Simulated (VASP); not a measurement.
Computed with PBE GGA, VASP's PBE PAW potentials (set 64) (plane waves; VASP).

A VASP calculation is set up with these files.

**POSCAR**
```
SrO
1.0
  0.0000000000   2.5739230000   2.5495790000
  2.5541340000   0.0000000000   2.5495790000
  2.5541340000   2.5739230000   0.0000000000
Sr O
1 1
Cart
  0.0000000000   0.0000000000   0.0000000000
  2.5744853397   2.5739230000   2.5495790000
```

INCAR:
```
LCHARG=.FALSE.
LASPH=.TRUE.   # aspherical one-centre terms
LMAXMIX=4   # l cut-off of mixed one-centre charges
NELM=100
ENCUT=520   # plane-wave cut-off (eV)
EDIFF=1E-6   # SCF stop (eV)
SYSTEM=SrO
SIGMA=0.05   # width (eV)
PREC=Accurate
KSPACING=0.35
ISMEAR=0   # Gaussian
LREAL=.FALSE.
ISIF=2   # forces and stress, cell fixed
ALGO=Normal
LWAVE=.FALSE.
GGA=PE   # PBE
KGAMMA=.TRUE.
```

POTCAR, in this order: Sr_sv O (PBE.64 set). Program: vasp_std.

Output of the run:

**OSZICAR**
```
       N       E                     dE             d eps       ncg     rms          rms(c)
DAV:   1     0.769122705621E+02    0.76912E+02   -0.87874E+03  1536   0.130E+03
DAV:   2    -0.108849109304E+02   -0.87797E+02   -0.80233E+02  2092   0.250E+02
DAV:   3    -0.141547896003E+02   -0.32699E+01   -0.32511E+01  2020   0.479E+01
DAV:   4    -0.142336506056E+02   -0.78861E-01   -0.78830E-01  2116   0.674E+00
DAV:   5    -0.142351466717E+02   -0.14961E-02   -0.14960E-02  2056   0.722E-01    0.173E+01
DAV:   6    -0.121381320582E+02    0.20970E+01   -0.10333E+01  1784   0.245E+01    0.206E+01
DAV:   7    -0.120340507619E+02    0.10408E+00   -0.56388E-01  1908   0.672E+00    0.118E+01
DAV:   8    -0.120267548548E+02    0.72959E-02   -0.14036E-01  1636   0.414E+00    0.853E-01
DAV:   9    -0.120270504412E+02   -0.29559E-03   -0.14765E-02  2052   0.103E+00    0.212E-01
DAV:  10    -0.120277229987E+02   -0.67256E-03   -0.12829E-03  1656   0.369E-01    0.481E-02
DAV:  11    -0.120278290512E+02   -0.10605E-03   -0.22277E-04  1932   0.129E-01    0.439E-02
DAV:  12    -0.120278397311E+02   -0.10680E-04   -0.28134E-05  1700   0.543E-02    0.175E-02
DAV:  13    -0.120278395583E+02    0.17272E-06   -0.52496E-06  1860   0.247E-02
   1 F= -.12027840E+02 E0= -.12027840E+02  d E =-.329304E-12
```

### OUTCAR
```
------------------------ aborting loop because EDIFF is reached ----------------------------------------
  FORCE on cell =-STRESS in cart. coord.  units (eV):
  Direction    XX          YY          ZZ          XY          YZ          ZX
  --------------------------------------------------------------------------------------
  Total        1.0767236      0.8217426      1.1247400      0.0000000      0.0000000      0.0000000
  in kB       51.4608697     39.2743203     53.7557608      0.0000000      0.0000000      0.0000000
  external PRESSURE =      48.1636503 kB  Pullay stress =       0.0000000 kB
  volume of cell :       33.52
      direct lattice vectors                 reciprocal lattice vectors
     0.000000000  2.573923000  2.549579000    -0.195761068  0.194256005  0.196110809
     2.554134000  0.000000000  2.549579000     0.195761068 -0.194256005  0.196110809
     2.554134000  2.573923000  0.000000000     0.195761068  0.194256005 -0.196110809
  FREE ENERGIE OF THE ION-ELECTRON SYSTEM (eV)
  ---------------------------------------------------
  free  energy   TOTEN  =       -12.0278395583 eV

  energy  without entropy=      -12.0278395583  energy(sigma->0) =      -12.02783956
```
(Selected blocks of OUTCAR.)

The compound is SrO in the rock salt structure. The cell was not relaxed at this level, atoms are displaced from their ideal sites. The run is one of a series of settings (KGAMMA = .TRUE., KSPACING = 0.35, KPOINTS file removed against the base run), some of them coarse on purpose.
